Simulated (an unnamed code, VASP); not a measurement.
**Ru in two plane-wave programs**

Wanted: the spread between two codes on one cell, functional and k mesh. The structure shown is the end of the VASP relaxation below.

Calculated with the unnamed code; plane waves, with VASP 6.6.1 beside it; single point at PBEsol.

In doubt: too few empty bands were carried, so the values of those runs are not to be relied on.

### Step 1. Starting point

The cell holds 35 atoms: 35 Ru. Cell: a = 8.058 Å, b = 8.058 Å, c = 8.466 Å, α = 90.0°, β = 90.0°, γ = 120.0°. It derives from Ru. Nearest the centre at fractional (0.000, 0.000, 0.000): Ru22 at 2.61 Å, Ru23 at 2.61 Å, Ru18 at 2.61 Å, Ru19 at 2.61 Å, Ru34 at 2.61 Å, Ru35 at 2.61 Å, Ru2 at 2.70 Å, Ru4 at 2.70 Å.

### Step 2. VASP: relaxation, PBEsol

This run makes the geometry at which the two programs are then compared.

Lines of VASP's logs that name or quote its potential files are left out.

File INCAR:

```
SYSTEM = Ru
PREC = Normal
ENCUT = 300
EDIFF = 1E-05
NELM = 120
ISMEAR = 1
SIGMA = 0.2
LREAL = Auto
ALGO = Fast
GGA = PS
NBANDS = 168
LASPH = .TRUE.
LORBIT = 11
LWAVE = .FALSE.
LCHARG = .TRUE.
KPAR = 4
NCORE = 2
IBRION = 2
NSW = 50
ISIF = 2
EDIFFG = -0.03
POTIM = 0.4
MAXMIX = 40
ISYM = 2
```

File POSCAR:

```
Ru
1.0
    8.0578742850      0.0000000000      0.0000000000
   -4.0289371425      6.9783238314      0.0000000000
    0.0000000000      0.0000000000      8.4663850382
Ru
35
Direct
    0.0000000000      0.0000000000      0.5000000000
    0.0000000000      0.3333333300      0.0000000000
    0.0000000000      0.3333333300      0.5000000000
    0.0000000000      0.6666666700      0.0000000000
    0.0000000000      0.6666666700      0.5000000000
    0.3333333300      0.0000000000      0.0000000000
    0.3333333300      0.0000000000      0.5000000000
    0.3333333300      0.3333333300      0.0000000000
    0.3333333300      0.3333333300      0.5000000000
    0.3333333300      0.6666666700      0.0000000000
    0.3333333300      0.6666666700      0.5000000000
    0.6666666700      0.0000000000      0.0000000000
    0.6666666700      0.0000000000      0.5000000000
    0.6666666700      0.3333333300      0.0000000000
    0.6666666700      0.3333333300      0.5000000000
    0.6666666700      0.6666666700      0.0000000000
    0.6666666700      0.6666666700      0.5000000000
    0.1111111100      0.2222222200      0.2500000000
    0.1111111100      0.2222222200      0.7500000000
    0.1111111100      0.5555555600      0.2500000000
    0.1111111100      0.5555555600      0.7500000000
    0.1111111100      0.8888888900      0.2500000000
    0.1111111100      0.8888888900      0.7500000000
    0.4444444400      0.2222222200      0.2500000000
    0.4444444400      0.2222222200      0.7500000000
    0.4444444400      0.5555555600      0.2500000000
    0.4444444400      0.5555555600      0.7500000000
    0.4444444400      0.8888888900      0.2500000000
    0.4444444400      0.8888888900      0.7500000000
    0.7777777800      0.2222222200      0.2500000000
    0.7777777800      0.2222222200      0.7500000000
    0.7777777800      0.5555555600      0.2500000000
    0.7777777800      0.5555555600      0.7500000000
    0.7777777800      0.8888888900      0.2500000000
    0.7777777800      0.8888888900      0.7500000000
```

File KPOINTS:

```
Automatic mesh
0
Gamma
5 5 4
0 0 0
```

The projector-augmented-wave data sets are Ru (PBE family, release 64).

On the command line:

```sh
> mpirun -np 8 vasp_std
```

Numbers of over 12 decimals in the logs are rounded to 6 here.

The log of the run:

```text
[banner, memory and clock lines left out]
running    8 mpi-ranks, on    1 nodes
[...]
|                                                                             |
|               ----> ADVICE to this user running VASP <----                  |
|                                                                             |
|     You enforced a specific xc type in the INCAR file but a different       |
|     [... a line on the potential file left out ...]
|     I HOPE YOU KNOW WHAT YOU ARE DOING!                                     |
|                                                                             |

 LDA part: xc-table for (Slater+PW92), standard interpolation
 POSCAR, INCAR and KPOINTS ok, starting setup
[...]
entering main loop
       N       E                     dE             d eps       ncg     rms          rms(c)
DAV:   1     0.124006102437E+04    0.12401E+04   -0.92243E+04  5056   0.103E+03
DAV:   2    -0.250323135723E+03   -0.14904E+04   -0.14044E+04  5160   0.276E+02
DAV:   3    -0.374201319053E+03   -0.12388E+03   -0.11803E+03  7704   0.647E+01
DAV:   4    -0.381185044705E+03   -0.69837E+01   -0.67917E+01  6752   0.152E+01
[...]
RMM:  16    -0.354212573662E+03   -0.27448E-04   -0.84609E-04  6914   0.410E-02    0.351E-02
RMM:  17    -0.354212588085E+03   -0.14422E-04   -0.14787E-04  5638   0.204E-02    0.122E-02
RMM:  18    -0.354212590417E+03   -0.23329E-05   -0.36740E-05  3692   0.988E-03
   1 F= -.35421259E+03 E0= -.35421476E+03  d E =-.354213E+03
[... from here on, the cycles between the ionic steps are left out ...]
   2 F= -.35425693E+03 E0= -.35425791E+03  d E =-.443427E-01
   3 F= -.35425867E+03 E0= -.35425934E+03  d E =-.460799E-01
   4 F= -.35425866E+03 E0= -.35425936E+03  d E =-.460715E-01
   5 F= -.35426025E+03 E0= -.35426100E+03  d E =-.158858E-02
   6 F= -.35426050E+03 E0= -.35426127E+03  d E =-.183489E-02
[...]
reached required accuracy - stopping structural energy minimisation
```

Hardware: 8 MPI ranks of AMD EPYC 7R43 (Zen 3), shared host.

From OUTCAR (step 2):

```text
  Total      -12.8559773    -12.8559773     -6.2231581      0.0000000     -0.0000000      0.0000000
  in kB      -43.2659313    -43.2659313    -20.9436221      0.0000000     -0.0000000      0.0000000
  external PRESSURE =     -35.8251616 kB  Pullay stress =       0.0000000 kB

 POSITION                                       TOTAL-FORCE (eV/Angst)
 -----------------------------------------------------------------------------------
      0.00000      0.00000      4.23319        -0.000000      0.000000     -0.000000
     -1.34753      2.33716      0.00000         0.010266      0.017491     -0.000000
     -1.33433      2.32703      4.23319        -0.017177     -0.020829     -0.000000
     -2.67866      4.64275      0.00000         0.020280      0.000146     -0.000000
     -2.68083      4.65925      4.23319        -0.026627     -0.004461     -0.000000
     -1.33113      6.97674      0.00000         0.010014     -0.017636     -0.000000
     -1.34650      6.97037      4.23319        -0.009450      0.025290     -0.000000
      1.34753      2.33716      0.00000        -0.010266      0.017491     -0.000000
      1.33433      2.32703      4.23319         0.017177     -0.020829     -0.000000
     -0.00000      4.65222      0.00000        -0.000000      0.000000     -0.000000
     -0.00000      4.65222      4.23319        -0.000000      0.000000     -0.000000
      1.33113      6.97674      0.00000        -0.010014     -0.017636     -0.000000
      1.34650      6.97037      4.23319         0.009450      0.025290     -0.000000
      4.02894      2.32611      0.00000        -0.000000      0.000000     -0.000000
[...]
-----------------------------------------------------------------------------------
    total drift:                                0.000012     -0.000007      0.000000

  FREE ENERGIE OF THE ION-ELECTRON SYSTEM (eV)
  ---------------------------------------------------
  free  energy   TOTEN  =      -354.2604967726 eV

  energy  without entropy=     -354.2628163220  energy(sigma->0) =     -354.26126996

 reached required accuracy - stopping structural energy minimisation

[... 2 further parts left out ...]
[key lines of the parts left out:]
E-fermi :  12.3997
```

### Step 3. The unnamed code: single point, PBEsol

The unnamed code runs on its default PAW (the set named soft_2) files.

The same cell, functional, mesh and smearing now go to the unnamed code, which takes its cutoff from its data sets.

File input.yaml:

```yaml
crystal:
  lattice:
    - [8.05787429, 0.0, 0.0]
    - [-4.02893714, 6.97832383, 0.0]
    - [0.0, 0.0, 8.46638504]
  atoms:
    - { symbol: Ru, position: [0.0, 0.0, 0.5] }
    - { symbol: Ru, position: [0.00022755, 0.33491765, 0.0] }
    - { symbol: Ru, position: [0.00113992, 0.33346576, 0.5] }
    - { symbol: Ru, position: [0.00022755, 0.6653099, 0.0] }
    - { symbol: Ru, position: [0.00113992, 0.66767415, 0.5] }
    - { symbol: Ru, position: [0.3346901, 0.99977245, 0.0] }
    - { symbol: Ru, position: [0.33232585, 0.99886008, 0.5] }
    - { symbol: Ru, position: [0.3346901, 0.33491765, 0.0] }
    - { symbol: Ru, position: [0.33232585, 0.33346576, 0.5] }
    - { symbol: Ru, position: [0.33333333, 0.66666667, 0.0] }
    - { symbol: Ru, position: [0.33333333, 0.66666667, 0.5] }
    - { symbol: Ru, position: [0.66508235, 0.99977245, 0.0] }
    - { symbol: Ru, position: [0.66653424, 0.99886008, 0.5] }
    - { symbol: Ru, position: [0.66666667, 0.33333333, 0.0] }
    - { symbol: Ru, position: [0.66666667, 0.33333333, 0.5] }
    - { symbol: Ru, position: [0.66508235, 0.6653099, 0.0] }
    - { symbol: Ru, position: [0.66653424, 0.66767415, 0.5] }
    - { symbol: Ru, position: [0.10942903, 0.21885807, 0.24977552] }
    - { symbol: Ru, position: [0.10942903, 0.21885807, 0.75022448] }
    - { symbol: Ru, position: [0.11121663, 0.55560832, 0.24993011] }
    - { symbol: Ru, position: [0.11121663, 0.55560832, 0.75006989] }
    - { symbol: Ru, position: [0.10942903, 0.89057097, 0.24977552] }
    - { symbol: Ru, position: [0.10942903, 0.89057097, 0.75022448] }
    - { symbol: Ru, position: [0.44364611, 0.22182305, 0.25035941] }
    - { symbol: Ru, position: [0.44364611, 0.22182305, 0.74964059] }
    - { symbol: Ru, position: [0.44439168, 0.55560832, 0.24993011] }
    - { symbol: Ru, position: [0.44439168, 0.55560832, 0.75006989] }
    - { symbol: Ru, position: [0.44439168, 0.88878337, 0.24993011] }
    - { symbol: Ru, position: [0.44439168, 0.88878337, 0.75006989] }
    - { symbol: Ru, position: [0.77817695, 0.22182305, 0.25035941] }
    - { symbol: Ru, position: [0.77817695, 0.22182305, 0.74964059] }
    - { symbol: Ru, position: [0.77817695, 0.55635389, 0.25035941] }
    - { symbol: Ru, position: [0.77817695, 0.55635389, 0.74964059] }
    - { symbol: Ru, position: [0.78114193, 0.89057097, 0.24977552] }
    - { symbol: Ru, position: [0.78114193, 0.89057097, 0.75022448] }
hamiltonian:
  xc: pbesol
  pseudopotentials: { kind: paw }
kpoints:
  mp_grid: { grid: [5, 5, 4] }
scf:
  occupations: { method: methfessel_paxton, width: 0.2 }
  n_extra_bands: 12
output:
  forces: true
  eigenvalues: true
```

On the command line:

```sh
> dft run input.yaml --threads 8 --pin off --max-ram 18432MiB --backend cpu --events-out ev --progress --plain --runs-dir out
```

The log of the run:

```text
scf.n_extra_bands = 12 over 280 filled bands (N_el = 560.0): the run solves 292 bands
Engine: dft, aarch64-unknown-linux-gnu
Pseudopotentials: kind: paw
Pseudopotential: Ru, paw, valence charge 16, recommended cutoff 420 eV (normal), Ru.paw
Functional definition: PBEsol
  exchange = pbesol_x
  correlation = pbesol_c
Crystal: 35 atoms, lattice volume = 476.069 Å³
Basis set: ecut = 420 eV, 9395 PW (Γ), exchange–correlation on 108×108×120 points (8 copies of the dense FFT grid, shifted against one another)
Bands: 292, of which v1, the nominal top of the filled ones, is band 280 counted from 1 (279 counted from 0)
Symmetry: 12 space group operations
Space group: P-6m2 (ITA 187), of the structure as read, at distance tolerance 7.8e-5 Å
k-points: 15 of 100 (time reversal used)
Non-local potential: Ru, projectors of the file, l = 0: 3, l = 1: 2, l = 2: 2, l = 3: 1
PAW form: soft (Blöchl's): semilocal exchange-correlation on the pseudo side does not see the compensation charge
PAW frozen core: Ru, regenerated for the run's functional, and the local potential with it (the file was generated under x = pbe(κ = 0.804, μ = 0.219515), c = pbe(β = 0.066725))
PAW one-centre angular grid: Ru, 590 points (default); XC on 64 Gauss nodes
Initial density: superposition of atomic densities (neutral atoms: chi_scale 0, normalization atom), corrected by the library's trained network
Initial wavefunctions: pseudopotential atomic-orbital guess
Functional: x = pbesol(κ = 0.804, μ = 0.123457), c = pbesol(β = 0.046)
SCF iter   1: F=—  HF=-203574.813777 eV  |F-HF|=—  |Δ(HF+E_count)|=         —  Δρ=1.24e-2  dr2=7.18e-1  ethr=1.77e-3  ⟨swp⟩=5.0  Hψ=14520  notcnv=0
preconditioner: auto → Kerker (q_TF=auto, 2.803 Å⁻¹)  [metal: Δε(μ)=0.017 eV  Ē_g=3.742 eV  σ=0.200 eV  W_gap=0.07  n_scr=174 (ndim 8)  ℏωp=28.5 eV  f_vac=0.004  D(μ)=27.85/eV (n_scr^D=266)]
SCF iter   2: F=—  HF=-203574.724177 eV  |F-HF|=—  |Δ(HF+E_count)|=   8.96e-2  S|Δr|=    0.00e0  Δρ=5.59e-3  dr2=9.60e-2  ethr=1.28e-4  ⟨swp⟩=2.0  Hψ=6084  notcnv=0
SCF iter   3: F=—  HF=-203574.711747 eV  |F-HF|=—  |Δ(HF+E_count)|=   1.24e-2  S|Δr|=    0.00e0  Δρ=1.49e-3  dr2=1.15e-2  ethr=1.72e-5  ⟨swp⟩=2.0  Hψ=6444  notcnv=0
SCF iter   4: F=—  HF=-203574.712201 eV  |F-HF|=—  |Δ(HF+E_count)|=   4.54e-4  S|Δr|=    0.00e0  Δρ=5.30e-4  dr2=1.77e-3  ethr=2.05e-6  ⟨swp⟩=2.0  Hψ=7734  notcnv=0
SCF iter   5: F=—  HF=-203574.712155 eV  |F-HF|=—  |Δ(HF+E_count)|=   4.64e-5  S|Δr|=    0.00e0  Δρ=2.45e-4  dr2=5.68e-4  ethr=3.17e-7  ⟨swp⟩=2.0  Hψ=8639  notcnv=0
SCF iter   6: F=—  HF=-203574.712175 eV  |F-HF|=—  |Δ(HF+E_count)|=   2.03e-5  S|Δr|=    0.00e0  Δρ=6.47e-5  dr2=4.85e-5  ethr=1.01e-7  ⟨swp⟩=2.0  Hψ=6249  notcnv=0
SCF iter   7: F=—  HF=-203574.713411 eV  |F-HF|=—  |Δ(HF+E_count)|=   1.24e-3  S|Δr|=    0.00e0  Δρ=2.20e-5  dr2=3.51e-6  ethr=8.67e-9  ⟨swp⟩=2.1  Hψ=6829  notcnv=0
SCF iter   8: F=—  HF=-203574.713411 eV  |F-HF|=—  |Δ(HF+E_count)|=   3.12e-7  S|Δr|=    0.00e0  Δρ=9.93e-6  dr2=1.09e-6  ethr=6.27e-10  ⟨swp⟩=2.1  Hψ=8368  notcnv=0
SCF iter   9: F=—  HF=-203574.713411 eV  |F-HF|=—  |Δ(HF+E_count)|=   8.06e-8  S|Δr|=    0.00e0  Δρ=2.70e-6  dr2=1.27e-7  ethr=1.95e-10  ⟨swp⟩=2.0  Hψ=5536  notcnv=0
SCF iter  10: F=-203574.713411 eV  HF=-203574.713411 eV  |F-HF|=3.32e-8  |Δ(HF+E_count)|=   1.99e-8  S|Δr|=    0.00e0  Δρ=1.99e-6  dr2=4.55e-8  ethr=1.79e-11  ⟨swp⟩=3.8  Hψ=13162  notcnv=0
WARN: the highest band holds -6.486e-3 of 2 at k-index 2, k = (0.0000, 0.0000, -0.5000), in size over the threshold 1e-3 (by scf.eigensolver.empty_state_threshold) — raise scf.n_extra_bands (try 336 bands in all)
SCF 1 converged in 10 iterations: F = -203574.713411 eV  dr2 = 4.55e-8
  greatest PAW one-centre occupation: 0.998 electrons in one spin orbital (limit 2), on the Ru atom at site 22 (counted from 0), in its partial waves of l = 0
SCF converged after 10 iterations
Stability not checked: this state was not tested for a lower state beside it, because cold or Methfessel-Paxton smearing, or corrected tetrahedra, fill the levels in a way that the test cannot read (fill_not_monotonic; see scf.lower_state_search)
Free energy (F): -203574.713411 eV
Harris-Foulkes:  -203574.713411 eV  (|F-HF|=3.32e-8)
Internal energy: -203574.715030 eV  (E = F + TS)
E sigma→0 (E₀):  -203574.713816 eV
Entropy (-TS):   0.001620 eV (0.046 meV/atom)
Fermi energy:    23.334741 eV
--- Per-component energies (eV) ---
  E_band       = -1974.975853
  E_kinetic    = 18014.424546
  E_local      = -45764.135345  (includes V_loc(G=0)·N_el)
  E_nonlocal   = 12067.034456
  E_hartree    = 14928.780209
  E_xc         = -6640.450261
  E_vxc        = -8365.672274  (∫ρ·V_xc dr)
  E_paw        = -118980.259245  (= ΣΔE_a)
  E_vpaw       = -7784.178168  (= ΣTr[D̂ρ^β])
  E_aug_tail   = -0.007649  (compensation charges beyond the density's cutoff)
  E_ewald      = -77208.967099
  E_core_change = 8.865359  (= ΣΔE_core)
  E_smearing   = 0.001620  (= −TS)
  E_closure    = -0.000000  (closes the sum)
  Σ components = -203574.713411   (vs F -203574.713411, Δ=0.00e0)
--- Forces (eV/Å), atoms counted from 1 ---
  atom   1  Ru     0.00000000    -0.00000000    -0.00000000
  atom   2  Ru     0.01225754     0.00480533    -0.00000000
  atom   3  Ru    -0.00164523    -0.01412056     0.00000000
  atom   4  Ru     0.01029030     0.00821267    -0.00000000
  atom   5  Ru    -0.01305138     0.00563547    -0.00000000
  atom   6  Ru    -0.00196723    -0.01301800    -0.00000000
  atom   7  Ru    -0.01140615     0.00848509    -0.00000000
  atom   8  Ru    -0.01225754     0.00480533     0.00000000
  atom   9  Ru     0.00164523    -0.01412056    -0.00000000
  atom  10  Ru     0.00000000    -0.00000000    -0.00000000
  atom  11  Ru     0.00000000    -0.00000000    -0.00000000
  atom  12  Ru     0.00196723    -0.01301800    -0.00000000
  atom  13  Ru     0.01140615     0.00848509    -0.00000000
  atom  14  Ru     0.00000000    -0.00000000    -0.00000000
  atom  15  Ru     0.00000000    -0.00000000    -0.00000000
  atom  16  Ru    -0.01029030     0.00821267    -0.00000000
  atom  17  Ru     0.01305138     0.00563547    -0.00000000
  atom  18  Ru    -0.00000000    -0.03371811    -0.06584934
  atom  19  Ru    -0.00000000    -0.03371811     0.06584934
  atom  20  Ru     0.00080031     0.00046206     0.00088937
  atom  21  Ru     0.00080031     0.00046206    -0.00088937
  atom  22  Ru    -0.02920074     0.01685905    -0.06584934
  atom  23  Ru    -0.02920074     0.01685905     0.06584934
  atom  24  Ru    -0.00077155    -0.00044546     0.06568488
[...]
atom  28  Ru    -0.00000000    -0.00092412     0.00088937
  atom  29  Ru    -0.00000000    -0.00092412    -0.00088937
  atom  30  Ru     0.00077155    -0.00044546     0.06568488
  atom  31  Ru     0.00077155    -0.00044546    -0.06568488
  atom  32  Ru     0.00000000     0.00089091     0.06568488
  atom  33  Ru     0.00000000     0.00089091    -0.06568488
  atom  34  Ru     0.02920074     0.01685905    -0.06584934
  atom  35  Ru     0.02920074     0.01685905     0.06584934
  max |Σ_I F_I| component: 2.78e-17 eV/Å
--- Band table (eV; the first three rows and the last of 15) ---
  k-point 0: bands = [... 276 lower, 23.4654, 23.5079, 23.5512, 23.5512, 23.6430, 23.6760, 23.6760, 23.9639, ... 8 higher]
  k-point 1: bands = [... 276 lower, 23.2524, 23.5537, 23.5925, 23.5925, 23.6593, 23.6593, 23.6893, 23.7405, ... 8 higher]
  k-point 2: bands = [... 276 lower, 23.4304, 23.4506, 23.4606, 23.4606, 23.4635, 23.4635, 23.5001, 23.5001, ... 8 higher]
  k-point 14: bands = [... 276 lower, 23.0489, 23.1023, 23.1396, 23.2284, 23.2334, 23.2693, 23.3110, 23.4626, ... 8 higher]
```

Run time: 97 s. Hardware: 8 threads of Arm Neoverse N1, shared host; peak memory 6 GiB; 13 min of CPU time.

In the SCF lines HF is the Harris–Foulkes energy and dr2 the Hartree energy of the density residual, in eV; the loop may stop once dr2 is under the threshold and the program's other checks hold. Hψ counts applications of the Hamiltonian.

### Step 4. Side by side

Known differences besides the PAW data sets themselves: the data sets hold 560 valence electrons in the unnamed code (default PAW (the set named soft_2) files) and 280 in VASP; the cutoff is 420 eV in the unnamed code and 300 eV in VASP (PREC = Normal, projectors in real space); the unnamed code makes its cores anew for this functional, VASP keeps those of its PBE data sets. Total energies have different zeros and are not compared.

At this near-relaxed geometry the largest component of a force difference is 42 meV/Å.

### Step 5. Further runs

The difference is large enough to ask for its cause, so further runs change the set-up of one program at a time, as the table lists.

```csv
run,r.m.s. force difference (meV/Å)
as above,16
"cores kept as stored, as VASP does, whose cores stay as stored",16
The unnamed code's larger PAW set (cutoff 840 eV),16
```

Wall times of the further runs, in the table's order: the unnamed code 1.8 min and the unnamed code 6.2 min, on 8 threads of Arm Neoverse N1, shared host.

### Step 6. Outcome

```json
{
 "r.m.s. force difference (single point, PBEsol)": "16 meV/Å"
}
```

The r.m.s. force difference is 16 meV/Å (single point, PBEsol), beyond the 12 meV/Å picked in this series as the mark of a large difference. For single point, PBEsol: no further run halves the r.m.s. force difference; only the unnamed code's side was varied. 1 further run on this material is not shown. How closely two codes agree says nothing of how well the functional describes the real material.

[Lines on the potential files, build, host, timing and source positions are cut from VASP's logs without a mark.]

[Logs are printed without paths, hosts, clocks, repeated set-up lines and the standing remarks that a program may print on its own settings, such as how far it seeks lower states.]

[Hosts, paths, dates, database ids (printed as entryN), source tags and the programs' standing remarks are cut or masked in the printed files.]
